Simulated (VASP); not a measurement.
# Gap, carriers and strain in BiP, part 2 of 2

Wanted: where the band edges of BiP lie, how heavy the carriers are and how strain moves the gap. The cell is generated by rule, not measured, and may not be a known phase.

VASP 6.6.1, plane waves and PAW; the level of theory is named at each step.

Still holding for the runs below: The k-mesh is coarse for a metal.

So far. Step 3 (Bands on a dense mesh): At 1.8 GPa the cell is away from the equilibrium volume of this level: left free, it would expand.

The structure was built from a prototype and need not be the compound's stable phase.

## 4. Bands with spin-orbit coupling

This step: PBE, spin-orbit coupling; plane waves and PAW (Bi_d, P); invented cell (VASP 6.6.1).

Spin-orbit coupling can split and shift the band edges, more so for heavy elements, so the bands are solved again with spinors.

Input file INCAR:

```
SYSTEM = BiP
PREC = Accurate
ENCUT = 400
EDIFF = 1E-06
NELM = 100
ISMEAR = 0
SIGMA = 0.02
LREAL = .FALSE.
ALGO = Normal
GGA = PE
LNONCOLLINEAR = .TRUE.
MAGMOM = 0 0 0 0 0 0
NBANDS = 32
GGA_COMPAT = .FALSE.
LASPH = .TRUE.
LSORBIT = .TRUE.
LORBIT = 11
LWAVE = .FALSE.
LCHARG = .FALSE.
KPAR = 4
ISIF = 2
```

Input file POSCAR:

```
BiP
1.0
    3.5524400000      0.0000000000      0.0000000000
    0.0000000000      3.5524400000      0.0000000000
    0.0000000000      0.0000000000      3.5524400000
Bi P
1 1
Direct
    0.0000000000      0.0000000000      0.0000000000
    0.5000000000      0.5000000000      0.5000000000
```

Input file KPOINTS:

```
Automatic mesh
0
Gamma
8 8 8
0 0 0
```

Input file KPOINTS_OPT:

```
Line mode
16
Line-mode
Reciprocal
  0.00000000   0.00000000   0.00000000 GAMMA
  0.00000000   0.50000000   0.00000000 X

  0.00000000   0.50000000   0.00000000 X
  0.50000000   0.50000000   0.00000000 M

  0.50000000   0.50000000   0.00000000 M
  0.00000000   0.00000000   0.00000000 GAMMA

  0.00000000   0.00000000   0.00000000 GAMMA
  0.50000000   0.50000000   0.50000000 R

  0.50000000   0.50000000   0.50000000 R
  0.00000000   0.50000000   0.00000000 X

  0.50000000   0.50000000   0.00000000 M
  0.50000000   0.50000000   0.50000000 R
```

PAW data sets: Bi_d and P (PBE family, release 64).

Run with:

```console
mpirun -np 4 vasp_ncl
```

Log:

```text
[... set-up lines as in an earlier step ...]
 entering main loop
       N       E                     dE             d eps       ncg     rms          rms(c)
DAV:   1     0.184508666240E+03    0.18451E+03   -0.82885E+03  2256   0.120E+03
DAV:   2     0.881740287697E+01   -0.17569E+03   -0.16951E+03  2320   0.371E+02
DAV:   3    -0.862533069026E+01   -0.17443E+02   -0.17083E+02  2768   0.126E+02
DAV:   4    -0.925799115778E+01   -0.63266E+00   -0.63135E+00  2760   0.247E+01
DAV:   5    -0.928733666628E+01   -0.29346E-01   -0.29343E-01  3368   0.503E+00    0.285E+00
DAV:   6    -0.910006952156E+01    0.18727E+00   -0.52937E-01  3160   0.492E+00    0.157E+00
DAV:   7    -0.910379280783E+01   -0.37233E-02   -0.65447E-02  2664   0.142E+00    0.967E-01
DAV:   8    -0.910278025127E+01    0.10126E-02   -0.70264E-03  2872   0.900E-01    0.232E-01
DAV:   9    -0.910241756649E+01    0.36268E-03   -0.94706E-04  3000   0.263E-01    0.113E-01
DAV:  10    -0.910239852455E+01    0.19042E-04   -0.32988E-04  2896   0.129E-01    0.367E-02
DAV:  11    -0.910240960100E+01   -0.11076E-04   -0.41946E-05  3120   0.434E-02    0.275E-02
DAV:  12    -0.910240738560E+01    0.22154E-05   -0.94437E-06  3184   0.380E-02    0.295E-03
DAV:  13    -0.910240707024E+01    0.31535E-06   -0.78690E-07  1824   0.873E-03
   1 F= -.91024071E+01 E0= -.91021116E+01  d E =-.591012E-03  mag=    -0.0000     0.0000    -0.0000
 Start KPOINTS_OPT (optional k-point list driver)
k-point batch [1-35\96]
       N       E                     dE             ncg
DAV:   1     0.285590990355E+04   -0.98037E+04     2256
DAV:   2    -0.330340705397E+04   -0.61593E+04     2304
DAV:   3    -0.395196600137E+04   -0.64856E+03     2768
DAV:   4    -0.397690475136E+04   -0.24939E+02     2736
DAV:   5    -0.397804743708E+04   -0.11427E+01     3440
DAV:   6    -0.397805796090E+04   -0.10524E-01     2832
DAV:   7    -0.397805836863E+04   -0.40773E-03     3416
DAV:   8    -0.397805837335E+04   -0.47185E-05     2728
DAV:   9    -0.397805837350E+04   -0.14398E-06     1824
[...]
k-point batch [71-96\96]
       N       E                     dE             ncg
DAV:   1     0.857308914281E+04   -0.14460E+05     1664
DAV:   2     0.411714138457E+04   -0.44559E+04     1688
DAV:   3     0.368723598518E+04   -0.42991E+03     2056
DAV:   4     0.367157964917E+04   -0.15656E+02     2104
DAV:   5     0.367094314764E+04   -0.63650E+00     2488
DAV:   6     0.367093531495E+04   -0.78327E-02     2160
DAV:   7     0.367093505013E+04   -0.26482E-03     2496
DAV:   8     0.367093504680E+04   -0.33293E-05     1952
DAV:   9     0.367093504668E+04   -0.11765E-06     1360
```

Wall time 52 s (4 MPI ranks of AMD EPYC 7R43, shared host); peak memory 0.85 GiB.

OUTCAR, selected parts (step 4):

```text
The static configuration has the point symmetry O_h .

 Found     35 irreducible k-points:

   k-points           NKPTS =     35   k-points in BZ     NKDIM =     35   number of bands    NBANDS=     32

   NELECT =      20.0000    total number of electrons

 E-fermi :   8.2547

 k-point     1 :       0.0000    0.0000    0.0000
  band No.  band energies     occupation
    ...
     16       5.8366      1.00000
     17       6.7171      1.00000
     18       6.7171      1.00000
     19       6.7171      1.00000
     20       6.7171      1.00000
     21      12.2367      0.00000
     22      12.2367      0.00000
     23      12.2367      0.00000
     24      12.2367      0.00000
     25      13.0555      0.00000
    ...

 k-point     2 :       0.1250    0.0000    0.0000
  band No.  band energies     occupation
    ...
     16       5.9344      1.00000
     17       6.7110      1.00000
     18       6.7110      1.00000
     19       6.8968      1.00000
     20       6.8968      1.00000
     21      12.3687      0.00000
     22      12.3687      0.00000
     23      12.4054      0.00000
     24      12.4054      0.00000
     25      13.1318      0.00000
    ...

  Total        0.7798081      0.7798081      0.7798081      0.0000000      0.0000000      0.0000000
  in kB       27.8687871     27.8687871     27.8687871      0.0000000      0.0000000      0.0000000
  external PRESSURE =      27.8687871 kB  Pullay stress =       0.0000000 kB

  FREE ENERGIE OF THE ION-ELECTRON SYSTEM (eV)
  ---------------------------------------------------
  free  energy   TOTEN  =        -9.1024070702 eV

  energy  without entropy=       -9.1018160586  energy(sigma->0) =       -9.10211156

 Spin-Orbit-Coupling matrix elements
 Ion:    1  E_soc:     -1.4640864
 Ion:    2  E_soc:     -0.0019937

 total charge
# of ion       s       p       d       tot
------------------------------------------
    1        1.582   1.154   9.958  12.695
    2        1.130   1.268   0.000   2.398
--------------------------------------------------
tot          2.712   2.423   9.958  15.093

 magnetization (x)
# of ion       s       p       d       tot
------------------------------------------
    1        0.000   0.000  -0.000   0.000
    2        0.000   0.000   0.000   0.000
--------------------------------------------------
tot          0.000   0.000  -0.000   0.000

 magnetization (y)
# of ion       s       p       d       tot
------------------------------------------
    1        0.000   0.000   0.000   0.000
    2       -0.000   0.000   0.000  -0.000
--------------------------------------------------
tot         -0.000   0.000   0.000   0.000

 magnetization (z)
# of ion       s       p       d       tot
------------------------------------------
    1        0.000   0.000  -0.000  -0.000
    2       -0.000   0.000   0.000  -0.000
--------------------------------------------------
tot         -0.000   0.000  -0.000  -0.000

[... 8 parts as in an earlier step ...]

[... 5 further parts left out ...]
```

LASPH is switched on together with spin-orbit coupling, so the change from the scalar run holds both.

Numbers from this step:

```
SCF cycles              : 13
bands                   : 32
irreducible k-points    : 35
free energy (TOTEN)     : -9.102 eV
energy at zero smearing : -9.102 eV
Fermi energy            : 8.255 eV
pressure                : 2.787 GPa
```

The spin moment in the PAW sphere vanishes on all atoms.

On-site spin-orbit energy by atom:

```tsv
atom	on-site spin-orbit energy (eV)
Bi1	-1.46
P2	0.00
```

Electronic bands along the path, in eV, zero at the Fermi level; # counts the bands kept:

```tsv
point	#7	#8	#9	#10	#11	#12	#13	#14
Γ	-1.54	-1.54	-1.54	-1.54	3.98	3.98	3.98	3.98
0.47 of the way	-1.26	-1.26	-0.93	-0.93	3.01	3.01	4.43	4.43
X	-0.02	-0.02	0.35	0.35	0.41	0.41	1.73	1.73
0.53 of the way	-3.37	-3.37	0.60	0.60	2.07	2.07	3.40	3.40
M	-5.37	-5.37	0.81	0.81	2.91	2.91	4.67	4.67
0.53 of the way	-0.68	-0.68	0.09	0.09	0.96	0.96	3.98	3.98
Γ	-1.54	-1.54	-1.54	-1.54	3.98	3.98	3.98	3.98
0.53 of the way	-3.25	-3.25	-1.46	-1.46	1.41	1.41	2.25	2.25
R	-2.54	-2.54	-2.54	-2.54	-2.51	-2.51	-1.91	-1.91
0.53 of the way	-3.02	-3.02	-1.34	-1.34	-0.62	-0.62	2.92	2.92
X	-0.02	-0.02	0.35	0.35	0.41	0.41	1.73	1.73
jump to M	-5.37	-5.37	0.81	0.81	2.91	2.91	4.67	4.67
0.47 of the way	-4.66	-4.66	-0.96	-0.96	-0.04	-0.04	1.38	1.38
R	-2.54	-2.54	-2.54	-2.54	-2.51	-2.51	-1.91	-1.91
```

Of the projections kept (Bi, P), the largest for each band there; the rest of the weight can lie on other orbitals:

```tsv
point	#7	#8	#9	#10	#11	#12	#13	#14
Γ	P 0.62	P 0.62	P 0.62	P 0.62	Bi 1.00	Bi 1.00	Bi 1.00	Bi 1.00
X	P 0.62	P 0.62	P 0.94	P 0.94	P 0.94	P 0.94	Bi 0.91	Bi 0.91
M	Bi 0.56	Bi 0.56	P 1.00	P 1.00	Bi 0.73	Bi 0.73	Bi 0.54	Bi 0.54
Γ	P 0.62	P 0.62	P 0.62	P 0.62	Bi 1.00	Bi 1.00	Bi 1.00	Bi 1.00
R	P 0.87	P 0.87	P 0.87	P 0.87	P 0.87	P 0.87	Bi 1.00	Bi 1.00
X	P 0.62	P 0.62	P 0.94	P 0.94	P 0.94	P 0.94	Bi 0.91	Bi 0.91
```

## 5. Orbitals for bands with HSE06

This step: PBE; plane waves and PAW (Bi_d, P); invented cell (VASP 6.6.1).

The hybrid starts from PBE orbitals, which saves many expensive cycles.

Input file INCAR:

```
SYSTEM = BiP
PREC = Accurate
ENCUT = 400
EDIFF = 1E-05
NELM = 100
ISMEAR = 0
SIGMA = 0.02
LREAL = .FALSE.
ALGO = Normal
GGA = PE
NBANDS = 16
LORBIT = 11
LWAVE = .TRUE.
LCHARG = .FALSE.
KPAR = 4
```

POSCAR is that of step 4.

Input file KPOINTS:

```
Automatic mesh
0
Gamma
4 4 4
0 0 0
```

Run with:

```console
mpirun -np 4 vasp_std
```

Log:

```text
[... set-up lines as in an earlier step ...]
 entering main loop
       N       E                     dE             d eps       ncg     rms          rms(c)
DAV:   1     0.125356694109E+03    0.12536E+03   -0.89087E+03   328   0.114E+03
DAV:   2    -0.149468314431E+01   -0.12685E+03   -0.12430E+03   360   0.306E+02
DAV:   3    -0.842664323777E+01   -0.69320E+01   -0.69131E+01   416   0.736E+01
DAV:   4    -0.855791083629E+01   -0.13127E+00   -0.13125E+00   408   0.113E+01
DAV:   5    -0.856187985992E+01   -0.39690E-02   -0.39679E-02   464   0.164E+00    0.289E+00
DAV:   6    -0.836187763317E+01    0.20000E+00   -0.10384E+00   440   0.545E+00    0.162E+00
DAV:   7    -0.835878083514E+01    0.30968E-02   -0.47979E-02   360   0.145E+00    0.105E+00
DAV:   8    -0.835857101948E+01    0.20982E-03   -0.18376E-02   352   0.933E-01    0.281E-01
DAV:   9    -0.835725026376E+01    0.13208E-02   -0.34910E-03   440   0.375E-01    0.141E-01
DAV:  10    -0.835724805501E+01    0.22087E-05   -0.19863E-04   392   0.714E-02    0.112E-01
DAV:  11    -0.835723228120E+01    0.15774E-04   -0.86171E-05   432   0.707E-02    0.836E-02
DAV:  12    -0.835723155114E+01    0.73006E-06   -0.10849E-05   280   0.188E-02
   1 F= -.83572316E+01 E0= -.83567973E+01  d E =-.868475E-03
 writing wavefunctions
```

Run time: 2.8 s. Hardware: 4 MPI ranks; peak memory 0.4 GiB; 8.3 s of CPU time.

Parts of OUTCAR (step 5):

```text
   k-points           NKPTS =     10   k-points in BZ     NKDIM =     10   number of bands    NBANDS=     16

   NELECT =      20.0000    total number of electrons

 E-fermi :   8.3622

 k-point     1 :       0.0000    0.0000    0.0000
  band No.  band energies     occupation
    ...
      6      -5.7692      2.00000
      7       1.8585      2.00000
      8       6.4721      2.00000
      9       6.4721      2.00000
     10       6.4721      2.00000
     11      12.2244      0.00000
     12      12.2244      0.00000
     13      14.6056      0.00000
     14      14.6056      0.00000
     15      14.6056      0.00000
    ...

  Total        0.8061223      0.8061223      0.8061223      0.0000000      0.0000000     -0.0000000
  in kB       28.8092044     28.8092044     28.8092044      0.0000000      0.0000000     -0.0000000
  external PRESSURE =      28.8092044 kB  Pullay stress =       0.0000000 kB

  FREE ENERGIE OF THE ION-ELECTRON SYSTEM (eV)
  ---------------------------------------------------
  free  energy   TOTEN  =        -8.3572315511 eV

  energy  without entropy=       -8.3563630758  energy(sigma->0) =       -8.35679731

[... 7 parts as in an earlier step ...]

[... 10 further parts left out ...]
```

Numbers from this step:

```
SCF cycles              : 12
bands                   : 16
irreducible k-points    : 10
free energy (TOTEN)     : -8.357 eV
energy at zero smearing : -8.357 eV
Fermi energy            : 8.362 eV
pressure                : 2.881 GPa
```

The run ends at a pressure of 2.88 GPa.

## 6. Bands with HSE06

This step: HSE06; plane waves and PAW (Bi_d, P); invented cell (VASP 6.6.1).

A quarter of screened exact exchange corrects much of the semilocal gap error; its cost forces a coarser mesh.

Input file INCAR:

```
SYSTEM = BiP
PREC = Accurate
ENCUT = 400
EDIFF = 1E-06
NELM = 100
ISMEAR = 0
SIGMA = 0.02
LREAL = .FALSE.
ALGO = Normal
LHFCALC = .TRUE.
AEXX = 0.25
GGA = PE
HFSCREEN = 0.2
LASPH = .TRUE.
NBANDS = 16
PRECFOCK = Fast
LORBIT = 11
LWAVE = .FALSE.
LCHARG = .FALSE.
KPAR = 4
ISIF = 2
```

POSCAR is that of step 5.

KPOINTS is that of step 5.

Changes to KPOINTS_OPT since step 4:

```diff
@@ -1,3 +1,3 @@
 Line mode
-16
+8
 Line-mode
```

The run starts from files that an earlier step left in the folder.

Run with:

```console
mpirun -np 4 vasp_std
```

Log:

```text
[banner, memory and clock lines left out]
running    4 mpi-ranks, on    1 nodes
 distrk:  each k-point on    1 cores,    4 groups
 distr:  one band on    1 cores,    1 groups

 POSCAR found type information on POSCAR BiP
 POSCAR found :  2 types and       2 ions
 LDA part: xc-table for (Slater+PW92), standard interpolation
 found WAVECAR, reading the header
 POSCAR, INCAR and KPOINTS ok, starting setup
 FFT: planning ... GRIDC
 FFT: planning ... GRID_SOFT
 FFT: planning ... GRID
 reading WAVECAR
 the WAVECAR file was read successfully
 initial charge from wavefunction
 entering main loop
       N       E                     dE             d eps       ncg     rms          rms(c)
DAV:   1    -0.990437968771E+01   -0.99044E+01   -0.37733E-01   424   0.594E+00    0.975E-01
DAV:   2    -0.990633523093E+01   -0.19555E-02   -0.17668E-02   360   0.756E-01    0.612E-01
DAV:   3    -0.990627230023E+01    0.62931E-04   -0.33461E-03   400   0.273E-01    0.299E-01
DAV:   4    -0.990627937211E+01   -0.70719E-05   -0.26556E-04   368   0.909E-02    0.144E-01
DAV:   5    -0.990625634351E+01    0.23029E-04   -0.56456E-05   472   0.514E-02    0.776E-02
DAV:   6    -0.990625636870E+01   -0.25184E-07   -0.21506E-05   432   0.261E-02    0.418E-02
DAV:   7    -0.990625906292E+01   -0.26942E-05   -0.47715E-06   384   0.131E-02    0.225E-02
DAV:   8    -0.990626068843E+01   -0.16255E-05   -0.11381E-06   328   0.704E-03    0.125E-02
DAV:   9    -0.990626188406E+01   -0.11956E-05   -0.52535E-07   224   0.469E-03    0.688E-03
DAV:  10    -0.990626262452E+01   -0.74046E-06   -0.21042E-07   208   0.331E-03
   1 F= -.99062626E+01 E0= -.99062626E+01  d E =-.158985E-11
 Start KPOINTS_OPT (optional k-point list driver)
k-point batch [1-10\48]
       N       E                     dE             ncg
DAV:   1     0.323184258708E+03   -0.22485E+04      328
DAV:   2    -0.128067076393E+04   -0.16039E+04      352
DAV:   3    -0.139708845769E+04   -0.11642E+03      376
DAV:   4    -0.140043618287E+04   -0.33477E+01      416
DAV:   5    -0.140054166558E+04   -0.10548E+00      496
DAV:   6    -0.140054482576E+04   -0.31602E-02      480
DAV:   7    -0.140054486672E+04   -0.40955E-04      464
DAV:   8    -0.140054486708E+04   -0.36209E-06      352
[...]
k-point batch [41-48\48]
       N       E                     dE             ncg
DAV:   1     0.986467403799E+03   -0.55144E+04      256
DAV:   2    -0.227104564567E+03   -0.12136E+04      280
DAV:   3    -0.312328246658E+03   -0.85224E+02      320
DAV:   4    -0.314435205934E+03   -0.21070E+01      384
DAV:   5    -0.314486769052E+03   -0.51563E-01      392
DAV:   6    -0.314489015689E+03   -0.22466E-02      408
DAV:   7    -0.314489041412E+03   -0.25723E-04      368
DAV:   8    -0.314489041632E+03   -0.21995E-06      272
```

Run time: 3.9 min. Hardware: 4 MPI ranks; peak memory 0.85 GiB.

From OUTCAR (step 6):

```text
   k-points           NKPTS =     10   k-points in BZ     NKDIM =     64   number of bands    NBANDS=     16

   NELECT =      20.0000    total number of electrons

  exchange ACFDT corr.  =         0.00000000  see jH, gK, PRB 81, 115126

 E-fermi :   8.3567

 k-point     1 :       0.0000    0.0000    0.0000
  band No.  band energies     occupation
    ...
      6      -7.5346      2.00000
      7       1.0852      2.00000
      8       5.9707      2.00000
      9       5.9707      2.00000
     10       5.9707      2.00000
     11      12.4999      0.00000
     12      12.4999      0.00000
     13      15.2836      0.00000
     14      15.2836      0.00000
     15      15.2836      0.00000
    ...

  Total        0.0564420      0.0564420      0.0564420     -0.0000000      0.0000000     -0.0000000
  in kB        2.0171257      2.0171257      2.0171257     -0.0000000      0.0000000     -0.0000000
  external PRESSURE =       2.0171257 kB  Pullay stress =       0.0000000 kB

 POSITION                                       TOTAL-FORCE (eV/Angst)
 -----------------------------------------------------------------------------------
      0.00000      0.00000      0.00000         0.000000      0.000000      0.000000
      1.77622      1.77622      1.77622         0.000000      0.000000      0.000000
 -----------------------------------------------------------------------------------
    total drift:                                0.000000     -0.000001     -0.000000

  FREE ENERGIE OF THE ION-ELECTRON SYSTEM (eV)
  ---------------------------------------------------
  free  energy   TOTEN  =        -9.9062626245 eV

  energy  without entropy=       -9.9062626245  energy(sigma->0) =       -9.90626262

[... 7 parts as in an earlier step ...]

[... 9 further parts left out ...]
```

The k-mesh is coarse for exact exchange; levels may shift by about 0.1 eV on a finer one. The PAW data sets were made with PBE, which is usual practice but a small mismatch for other functionals.

This step gave:

| Property | Result |
| --- | --- |
| SCF cycles | 10 |
| free energy (TOTEN) | -9.906 eV |
| Fermi energy | 8.357 eV |
| pressure | 0.2017 GPa |

Electronic bands along the path, in eV, zero at the Fermi level; # counts the bands kept:

```tsv
point	#1	#2	#3	#4	#5	#6	#7	#8
Γ	-7.27	-2.39	-2.39	-2.39	4.14	4.14	6.93	6.93
0.57 of the way	-9.81	-2.00	-1.29	-1.29	2.97	4.30	4.30	4.88
X	-12.41	-0.31	0.09	0.12	0.12	2.20	2.20	5.76
0.57 of the way	-11.56	-4.75	-4.53	0.45	3.25	3.34	3.91	8.14
M	-10.69	-6.65	-6.65	0.70	4.34	4.68	4.68	7.22
0.57 of the way	-9.24	-4.59	-1.19	-0.10	1.39	4.69	5.63	6.51
Γ	-7.27	-2.39	-2.39	-2.39	4.14	4.14	6.93	6.93
0.57 of the way	-9.85	-4.27	-4.27	-2.41	1.43	1.43	4.44	9.62
R	-9.80	-3.23	-3.23	-3.23	-2.87	-2.87	-2.87	16.36
0.57 of the way	-11.46	-3.92	-3.56	-1.67	-0.51	3.45	5.11	9.21
X	-12.41	-0.31	0.09	0.12	0.12	2.20	2.20	5.76
jump to M	-10.69	-6.65	-6.65	0.70	4.34	4.68	4.68	7.22
0.43 of the way	-10.42	-5.97	-5.97	-1.18	0.58	1.68	1.68	10.09
R	-9.80	-3.23	-3.23	-3.23	-2.87	-2.87	-2.87	16.36
```

Of the projections kept (Bi, P), the largest for each band there; the rest of the weight can lie on other orbitals:

```tsv
point	#1	#2	#3	#4	#5	#6	#7	#8
Γ	Bi 0.51	P 0.57	P 0.57	P 0.58	Bi 1.00	Bi 1.00	Bi 0.65	Bi 0.65
X	P 0.87	P 0.59	Bi 0.64	P 0.93	P 0.93	Bi 1.00	Bi 1.00	-
M	P 0.97	Bi 0.58	Bi 0.58	P 1.00	Bi 1.00	Bi 0.54	Bi 0.54	P 0.58
Γ	Bi 0.51	P 0.57	P 0.57	P 0.58	Bi 1.00	Bi 1.00	Bi 0.65	Bi 0.65
R	Bi 1.00	P 0.87	P 0.87	P 0.87	Bi 1.00	Bi 1.00	Bi 1.00	P 0.69
X	P 0.87	P 0.59	Bi 0.64	P 0.93	P 0.93	Bi 1.00	Bi 1.00	-
```

The electronic bands as a text plot (rows in eV, shown from -8.0 to 4.9 only):

```
    4.6 | ****        ****   ** ** **    **
    4.1 |*****      ******  *     *                       *
    3.5 |     *    ***    **   *       **           ** ** *
    3.0 |    *    ***     **         **            *  *    *
    2.5 |      *****                       *             *
    1.9 |     *   *                                *   **  **
    1.4 |        *          ***          **
    0.9 |      *      ****                       **   *
    0.3 |       ******    **         **          **      ** **
   -0.2 |      **           ***        **  *           *** *
   -0.8 |     ** *             *            **      ***      **
   -1.3 |    **  *           **    **           *  *   **   *
   -1.8 |   **    *         *  ***          **      **       ***
   -2.4 |****     *             ***      **      ***  *        *
   -2.9 |                       ** **         *****   *       ***
   -3.4 |          *           *     **       **    **          *
   -4.0 |                 **           **  ***  *   **         *
   -4.5 |           *        **          *****   ***
   -5.0 |                                                     *
   -5.6 |            *   *  *                                *
   -6.1 |             *   **                               **
   -6.7 |             ****                                *
   -7.2 |*                        *
   -7.7 | *                     ** **
         Γ      X      M          Γ            R        X|M     R
```

## 7. Summary of results

```
gap, PBE                               : none
gap with spin-orbit coupling           : none
gap, HSE06 without spin-orbit coupling : none
```

What this shows: At this level the bands overlap or touch. Masses were not obtained, since there is no gap at this level. The strain response was not obtained, since there is no gap at this level.

[Lines on the potential files, build, host, timing and source positions are cut from VASP's logs without a mark.]

[Logs are printed without paths, hosts, clocks, repeated set-up lines and the standing remarks that a program may print on its own settings, such as how far it seeks lower states.]

[Hosts, paths, dates, database ids (printed as entryN), source tags and the programs' standing remarks are cut or masked in the printed files.]

[In band tables of VASP the shares of atoms and orbitals are scaled to a sum of 1 inside the atoms' spheres.]
